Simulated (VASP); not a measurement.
OSZICAR of a VASP run on LaTe$_{2}$ (space group P4/nmm):

File OSZICAR:
```
       N       E                     dE             d eps       ncg     rms          rms(c)
DAV:   1     0.303669102120E+03    0.30367E+03   -0.14366E+04  1080   0.161E+03
DAV:   2    -0.821150426176E+02   -0.38578E+03   -0.38030E+03  1544   0.356E+02
DAV:   3    -0.169832998559E+03   -0.87718E+02   -0.86081E+02  1713   0.179E+02
DAV:   4    -0.179744805942E+03   -0.99118E+01   -0.96154E+01  2045   0.623E+01
DAV:   5    -0.180449615035E+03   -0.70481E+00   -0.70209E+00  1784   0.143E+01    0.906E+00
DAV:   6    -0.176912240415E+03    0.35374E+01   -0.25609E+00  2008   0.127E+01    0.651E+00
DAV:   7    -0.168365111147E+03    0.85471E+01   -0.43215E+00  1616   0.155E+01    0.173E+00
DAV:   8    -0.169542220557E+03   -0.11771E+01   -0.31100E+00  1681   0.147E+01    0.174E+00
DAV:   9    -0.170644371738E+03   -0.11022E+01   -0.89980E-01  1432   0.724E+00    0.812E-01
DAV:  10    -0.170825325133E+03   -0.18095E+00   -0.10726E-01  1944   0.311E+00    0.547E-01
DAV:  11    -0.170857058092E+03   -0.31733E-01   -0.75775E-02  1552   0.214E+00    0.182E-01
DAV:  12    -0.170876668360E+03   -0.19610E-01   -0.37876E-02  1840   0.134E+00    0.229E-01
DAV:  13    -0.170879749480E+03   -0.30811E-02   -0.48387E-03  1904   0.528E-01    0.128E-01
DAV:  14    -0.170881002630E+03   -0.12531E-02   -0.12131E-03  1896   0.281E-01    0.598E-02
DAV:  15    -0.170881020242E+03   -0.17612E-04   -0.50929E-04  1856   0.152E-01    0.178E-02
DAV:  16    -0.170881188488E+03   -0.16825E-03   -0.42817E-04  1960   0.132E-01    0.259E-02
DAV:  17    -0.170881346549E+03   -0.15806E-03   -0.22515E-04  1912   0.146E-01    0.179E-02
DAV:  18    -0.170881404328E+03   -0.57779E-04   -0.15086E-04  1840   0.114E-01    0.159E-02
DAV:  19    -0.170881407796E+03   -0.34678E-05   -0.83902E-05  1936   0.762E-02    0.121E-02
DAV:  20    -0.170881409758E+03   -0.19616E-05   -0.87580E-06  1656   0.175E-02    0.107E-02
DAV:  21    -0.170881410727E+03   -0.96921E-06   -0.73811E-07   920   0.117E-02
   1 F= -.17088141E+03 E0= -.17088137E+03  d E =-.170881E+03
```

Problem. Which electronic solver shows in the log?

Solution. It is blocked Davidson (ALGO = Normal, or the opening steps of other solvers). The INCAR had ALGO = Normal.

Problem. Can the final energy be trusted as converged?

Solution. The run converged. It stopped with EDIFF = 1E-6, NELM = 100, NSW = 60 and EDIFFG = -0.02 after 1 ionic step (r2SCAN meta-GGA, plane waves, VASP's PBE PAW potentials (set 64)).

The structure comes from a measured LaTe2 entry (P4/nmm) of the Crystallography Open Database, whose conditions weren't checked. It was relaxed first. The start is the result of an earlier pass.
